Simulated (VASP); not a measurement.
## SnO (space group P4/nmm): computed properties

Calculation: LDA (Ceperley-Alder, Perdew-Zunger), VASP's LDA PAW potentials (set 64) (plane waves; VASP 6.6.1).

```json
{
  "space_group": "P4/nmm (129)",
  "cell": "a = 3.767 Å, b = 3.767 Å, c = 4.640 Å, α = 90.00°, β = 90.00°, γ = 90.00°",
  "volume_per_atom": "16.46 Å³/atom",
  "band gap (over mesh and band path)": "none (metal, semimetal or under 0.01 eV)",
  "band_gap_with_spin_orbit_coupling": "none (metallic)",
  "density": "6.79 g/cm³"
}
```

SnO is taken in the tetragonal space group P4/nmm, origin choice 1 (No. 129), Pearson symbol tP4. Conventional cell: a = b = 3.7673 Å, c = 4.6397 Å, α = β = γ = 90.00°. Sn on 2c has 4 O at 2.207 Å. O on 2a sees 4 Sn at 2.207 Å (tetrahedral). (Neighbours: up to the widest gap in distance over summed covalent radii, below 1.35, at either atom; cation-cation and far metal-metal contacts left out.)

Unless said otherwise, spin-orbit coupling is left out, though it shifts the bands of the heavy elements here.

The structure comes from a computed database's SnO entry (P4/nmm); how it stands against other phases isn't given here. It was relaxed first, which changed the volume by -7 %. Symmetry was kept, so distortions that lower it aren't found.
